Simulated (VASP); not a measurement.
# CuS (P-6m2) in VASP: single point with PBEsol+U

Aim: the single point of CuS with PBEsol+U.

Everything below comes from runs of VASP 6.6.1. Logs are shortened: lines on timing, memory, paths and dates and some standing lists are left out, and cuts for length are marked.

**1. The cell of the first run**

The structure is hexagonal, space group P-6m2 (No. 187). Conventional cell: a = 3.436 Å, b = 3.436 Å, c = 3.353 Å, α = 90.00°, β = 90.00°, γ = 120.00°. Cu (site symmetry -6m2) has 6 S at 2.60 Å and 8 Cu at 3.35 to 3.44 Å within 3.5 Å. Within 3.5 Å of S (site symmetry -6m2) lie 6 Cu at 2.60 Å and 8 S at 3.35 to 3.44 Å.

**2. Single point, PBEsol+U, collinear spin**

Contents of INCAR:

```
SYSTEM = CuS
  ALGO = Normal
  EDIFF = 1E-6
  ENCUT = 820
  GGA = PS
  GGA_COMPAT = .False.
  ISIF = 2
  ISMEAR = 0
  ISPIN = 2
  LASPH = .True.
  LCHARG = .True.
  LDAU = .True.
  LDAUJ = 0 0
  LDAUL = 2 -1
  LDAUPRINT = 1
  LDAUTYPE = 2
  LDAUU = 7 0
  LELF = .True.
  LMAXMIX = 4
  LORBIT = 11
  LREAL = .False.
  LVHAR = .True.
  LWAVE = .False.
  MAGMOM = 0.5 0.5 0 0
  NBANDS = 37
  NELM = 200
  NUPDOWN = 1.0
  PREC = Accurate
  SIGMA = 0.05
```

Contents of KPOINTS:

```
k-points
0
Gamma
  6 6 3
  0 0 0
```

Contents of POSCAR:

```
CuS
1.0
    3.4355487200      0.0000000000      0.0000000000
   -1.7177743600      2.9752724700      0.0000000000
    0.0000000000      0.0000000000      6.7058506800
Cu S
2 2
Direct
    0.0000000000      0.0000000000      0.0000000000
    0.0000000000      0.0000000000      0.5000000000
    0.6666666667      0.3333333333      0.2500000000
    0.6666666667      0.3333333333      0.7500000000
```

Potentials or basis: VASP PAW PBE potentials, release 64 (Cu_sv_GW, S).

Command:

```bash
cat potpaw_PBE.64/Cu_sv_GW/POTCAR potpaw_PBE.64/S/POTCAR > POTCAR
mpirun -np 1 vasp_std > vasp.out
```

OUTCAR:

```text
SYSTEM = CuS
   EDIFF = 1E-6
   ENCUT = 820
   GGA = PS
   ISIF = 2
   ISMEAR = 0
   ISPIN = 2
   LASPH = .True.
   LORBIT = 11
   LREAL = .False.
   NELM = 200
   NUPDOWN = 1.0
   PREC = Accurate

 ion  position               nearest neighbor table
   1  0.000  0.000  0.000-   3 2.60   4 2.60   3 2.60   4 2.60   3 2.60   4 2.60
   2  0.000  0.000  0.500-   3 2.60   4 2.60   3 2.60   4 2.60   3 2.60   4 2.60
   3  0.667  0.333  0.250-   1 2.60   2 2.60   1 2.60   2 2.60   1 2.60   2 2.60
   4  0.667  0.333  0.750-   1 2.60   2 2.60   1 2.60   2 2.60   1 2.60   2 2.60

  LATTYP: Found a hexagonal cell.
 ALAT       =     3.4355487200
 C/A-ratio  =     1.9519009121

  Lattice vectors:

 A1 = (   3.4355487200,   0.0000000000,   0.0000000000)
 A2 = (  -1.7177743600,   2.9752724700,   0.0000000000)
 A3 = (   0.0000000000,   0.0000000000,   6.7058506800)

Analysis of symmetry for initial positions (statically):
=====================================================================
 Subroutine PRICEL returns following result:

  LATTYP: Found a hexagonal cell.
 ALAT       =     3.4355487200
 C/A-ratio  =     0.9759504560
[... 12 lines left out ...]
 Subroutine GETGRP returns: Found 12 space group operations
 (whereof 12 operations were pure point group operations)
 out of a pool of 24 trial point group operations.

The static configuration has the point symmetry D_3h.

Analysis of symmetry for dynamics (positions and initial velocities):
=====================================================================
 Subroutine PRICEL returns following result:

  LATTYP: Found a hexagonal cell.
 ALAT       =     3.4355487200
 C/A-ratio  =     0.9759504560
[... 12 lines left out ...]
 Subroutine GETGRP returns: Found 12 space group operations
 (whereof 12 operations were pure point group operations)
 out of a pool of 24 trial point group operations.

The dynamic configuration has the point symmetry D_3h.

Analysis of structural, dynamic, and magnetic symmetry:
=====================================================================
 Subroutine PRICEL returns following result:

  LATTYP: Found a hexagonal cell.
 ALAT       =     3.4355487200
 C/A-ratio  =     0.9759504560
[... 12 lines left out ...]
 Subroutine GETGRP returns: Found 12 space group operations
 (whereof 12 operations were pure point group operations)
 out of a pool of 24 trial point group operations.

The overall configuration has the point symmetry D_3h.
[... 193 lines left out ...]
  o =  0.9344  v =  0.0000  0.0000  0.0000  0.0000  0.0000  0.0000  0.0000  1.0000 -0.0000  0.0000      0.0000  0.0000  0.0000  0.0000  0.0000  0.0000  0.0000  0.0000  0.0000  0.0000
  o =  0.9356  v =  0.0000 -0.0000 -1.0000  0.0000 -0.0000  0.0000  0.0000  0.0000  0.0000  0.0000      0.0000  0.0000  0.0000  0.0000  0.0000  0.0000  0.0000  0.0000  0.0000  0.0000

 number of electron      49.9999999 magnetization       1.0000000

 Free energy of the ion-electron system (eV)
  ---------------------------------------------------
  ext. energy  EPLUGINS =         0.00000000
  ---------------------------------------------------
  free energy    TOTEN  =       -10.65856443 eV

  energy without entropy =      -10.65484560  energy(sigma->0) =      -10.65670502

 E-fermi :   4.2293     XC(G=0): -10.9108

 val. band max:        4.6057719734   @ k =   0.0000   0.0000   0.0000
 cond. band min:       4.2646407217   @ k =   0.3333   0.1667   0.3333
 fundamental gap:     -0.3411312517
 Fermi energy:         4.6385669190

 spin component 1

 k-point     1 :       0.0000    0.0000    0.0000
  band No.  band energies     occupation
      1    -105.1170      1.00000
      2    -105.1170      1.00000
      3     -62.7680      1.00000
      4     -62.7663      1.00000
      5     -62.6863      1.00000
      6     -62.6863      1.00000
[... 549 lines left out ...]
     36      16.4426      0.00000
     37      18.4330      0.00000
 Fermi energy:         4.2292862355

 spin component 2

 k-point     1 :       0.0000    0.0000    0.0000
  band No.  band energies     occupation
      1    -104.9198      1.00000
      2    -104.9198      1.00000
      3     -62.5458      1.00000
      4     -62.5441      1.00000
      5     -62.5113      1.00000
      6     -62.5113      1.00000
[... 549 lines left out ...]
     36      16.6117      0.00000
     37      18.5775      0.00000

------------------------ aborting loop because EDIFF is reached ----------------------------------------

  FORCE on cell =-STRESS in cart. coord.  units (eV):
  Direction    XX          YY          ZZ          XY          YZ          ZX
  --------------------------------------------------------------------------------------
  -------------------------------------------------------------------------------------
  Total       -4.2723028     -4.2723028     -7.4336997     -0.0000000      0.0000000      0.0000000
  in kB      -99.8609914    -99.8609916   -173.7556194     -0.0000000      0.0000000      0.0000000
  external PRESSURE =    -124.4925342 kB  Pullay stress =       0.0000000 kB

 VOLUME and BASIS-vectors are now :
 -----------------------------------------------------------------------------
  energy-cutoff  :      820.00
  volume of cell :       68.55
      direct lattice vectors                 reciprocal lattice vectors
     3.435548720  0.000000000  0.000000000     0.291074318  0.168051836  0.000000000
    -1.717774360  2.975272470  0.000000000     0.000000000  0.336103671  0.000000000
     0.000000000  0.000000000  6.705850680     0.000000000  0.000000000  0.149123511

 POSITION                                       TOTAL-FORCE (eV/Angst)
 -----------------------------------------------------------------------------------
      0.00000      0.00000      0.00000        -0.000000      0.000000     -0.000000
      0.00000      0.00000      3.35293        -0.000000      0.000000     -0.000000
      1.71777      0.99176      1.67646         0.000000     -0.000000      0.000000
      1.71777      0.99176      5.02939         0.000000     -0.000000     -0.000000
 -----------------------------------------------------------------------------------
    total drift:                               -0.000000     -0.000000      0.000000

  FREE ENERGIE OF THE ION-ELECTRON SYSTEM (eV)
  ---------------------------------------------------
  free  energy   TOTEN  =       -10.6585644317 eV

  energy  without entropy=      -10.6548455997  energy(sigma->0) =      -10.65670502

 total charge

# of ion       s       p       d       f       tot
--------------------------------------------------
    1        2.170   6.207   9.133   0.002  17.512
    2        2.170   6.207   9.133   0.002  17.512
    3        1.368   2.194   0.000   0.000   3.563
    4        1.368   2.194   0.000   0.000   3.563
--------------------------------------------------
tot          7.076  16.801  18.266   0.005  42.149

 magnetization (x)

# of ion       s       p       d       f       tot
--------------------------------------------------
    1       -0.003   0.005   0.154   0.000   0.156
    2       -0.003   0.005   0.154   0.000   0.156
    3        0.007   0.234   0.000   0.000   0.241
    4        0.007   0.234   0.000   0.000   0.241
--------------------------------------------------
tot          0.008   0.477   0.309   0.000   0.794
```

OSZICAR:

```text
N       E                     dE             d eps       ncg     rms          rms(c)
DAV:   1     0.101748261302E+04    0.10175E+04   -0.34960E+04  3180   0.414E+03
DAV:   2     0.106055577941E+03   -0.91143E+03   -0.86048E+03  3507   0.112E+03
DAV:   3    -0.231438821808E+01   -0.10837E+03   -0.10531E+03  3832   0.432E+02
DAV:   4    -0.107671701006E+02   -0.84528E+01   -0.84398E+01  3768   0.116E+02
DAV:   5    -0.109564241958E+02   -0.18925E+00   -0.18917E+00  3592   0.155E+01    0.966E+00
DAV:   6    -0.109927928714E+02   -0.36369E-01   -0.36855E+00  3499   0.117E+02    0.743E+00
DAV:   7    -0.106541961295E+02    0.33860E+00   -0.22177E+00  3272   0.893E+01    0.346E+00
DAV:   8    -0.106620591178E+02   -0.78630E-02   -0.12850E-01  3648   0.535E+00    0.116E+00
DAV:   9    -0.106581267531E+02    0.39324E-02   -0.21234E-02  3544   0.819E+00    0.227E-01
DAV:  10    -0.106585052062E+02   -0.37845E-03   -0.23258E-03  3824   0.120E+00    0.104E-01
DAV:  11    -0.106585486707E+02   -0.43464E-04   -0.83969E-05  3584   0.222E-01    0.472E-02
DAV:  12    -0.106585599015E+02   -0.11231E-04   -0.10652E-05  2888   0.166E-01    0.215E-02
DAV:  13    -0.106585642846E+02   -0.43831E-05   -0.12355E-05  3072   0.144E-01    0.963E-03
DAV:  14    -0.106585644317E+02   -0.14708E-06   -0.97811E-07  1531   0.312E-02
   1 F= -.10658564E+02 E0= -.10656705E+02  d E =-.371883E-02  mag=     1.0000
```

stdout:

```text
POSCAR found type information on POSCAR CuS
 POSCAR found :  2 types and       4 ions
 scaLAPACK will be used
 -----------------------------------------------------------------------------
|                                                                             |
|                                                                             |
|     You enforced a specific xc type in the INCAR file but a different       |
|     I HOPE YOU KNOW WHAT YOU ARE DOING!                                     |
|                                                                             |
 -----------------------------------------------------------------------------

 LDA part: xc-table for (Slater+PW92), standard interpolation
 POSCAR, INCAR and KPOINTS ok, starting setup
 FFT: planning ... GRIDC
 FFT: planning ... GRID_SOFT
 FFT: planning ... GRID
 WAVECAR not read
 entering main loop
```

Run time: 2.2 min. Hardware: 1 thread of AMD EPYC 7R13 (Zen 3), shared host; peak memory 0.32 GiB.

Results:

```yaml
Free_energy: -10.6586 eV
Pressure: -12.4 GPa
Net_moment: 1.00 μB per cell
Site_moments: Cu +0.16; S +0.24 μB
Valence_electrons_inside_the_program's_atomic_spheres: Cu 17.51; S 3.56
```

Stress tensor (GPa, compression positive):
```
 -9.99   0.00   0.00
  0.00  -9.99   0.00
  0.00   0.00 -17.38
```

Eigenvalues of the final occupation matrices:
```csv
site,spin,trace,eigenvalues
site 1 d,1,4.66,0.93 0.93 0.93 0.93 0.94
site 1 d,2,4.50,0.86 0.86 0.92 0.92 0.93
site 2 d,1,4.66,0.93 0.93 0.93 0.93 0.94
site 2 d,2,4.50,0.86 0.86 0.92 0.92 0.93
```

Caveat: the stress differs along the axes, from -17 to -10 GPa; the PAW data sets were made with another functional, which shifts forces and pressure a little; the total moment is fixed, so each spin has its own Fermi level and the state may be an excited one.
